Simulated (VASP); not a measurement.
These are PBE GGA, VASP's PBE PAW potentials (set 64) (plane waves; VASP) values and carry that method's errors.

The input files of a VASP run:

**INCAR**
```
SYSTEM  =  ZnS(110) slab
PREC  =  Normal; ENCUT  =  400; LREAL  =  .FALSE.
LASPH  =  .TRUE.
EDIFF  =  1E-6; NELM  =  100; NELMIN  =  4
ALGO  =  Normal; LMAXMIX  =  4
ISMEAR  =  0; SIGMA  =  0.05
GGA  =  PE
LWAVE  =  .FALSE.; LCHARG  =  .FALSE.; LORBIT  =  11
LVHAR  =  .TRUE.
DIPOL  =  0.5 0.5 0.5
LDIPOL  =  .TRUE.; IDIPOL  =  3
```

**POSCAR**
```
ZnS(110) slab
1
    5.4463108598     0.0000000000     0.0000000000
    0.0000000000     3.8511236573     0.0000000000
    0.0000000000     0.0000000000    26.6540470256
Zn S
6 6
Direct
  0.9465692593   0.0000000000   0.6647358412
  0.5149803645   0.5000000000   0.6128287878
  0.0133618368   0.0000000000   0.5342572056
  0.5133618368   0.5000000000   0.4657427944
  0.0149803645   0.0000000000   0.3871712122
  0.4465692593   0.5000000000   0.3352641588
  0.2643043100   0.0000000000   0.6076396602
  0.7493849150   0.5000000000   0.6862657629
  0.2613993144   0.0000000000   0.4622110353
  0.7613993144   0.5000000000   0.5377889647
  0.2493849150   0.0000000000   0.3137342371
  0.7643043100   0.5000000000   0.3923603398
```

KPOINTS:
```
Automatic mesh
0
Gamma
4 5 1
0 0 0
```

POTCAR, in this order: Zn S (PBE.64 set). Program: vasp_std. Read from the step before: WAVECAR.

Q: What does the run give for the energy per atom (σ→0), band gap (on the k-mesh)?

A: 
- energy per atom (σ→0) = -3.335 eV/atom
- band gap (on the k-mesh) = 2.28 eV

File OSZICAR:
```
       N       E                     dE             d eps       ncg     rms          rms(c)
DAV:   1    -0.400163483626E+02   -0.40016E+02   -0.10638E-04  1504   0.152E-01    0.166E-02
DAV:   2    -0.400163457762E+02    0.25864E-05   -0.39650E-05  1416   0.875E-02    0.124E-02
DAV:   3    -0.400163450016E+02    0.77466E-06   -0.42922E-06  1128   0.186E-02    0.912E-03
DAV:   4    -0.400163444613E+02    0.54023E-06   -0.16022E-06   792   0.249E-02
   1 F= -.40016344E+02 E0= -.40016344E+02  d E =-.163558E-11
```

The cell is a thin slab with vacuum, built from ZnS (zinc blende): (110) face.
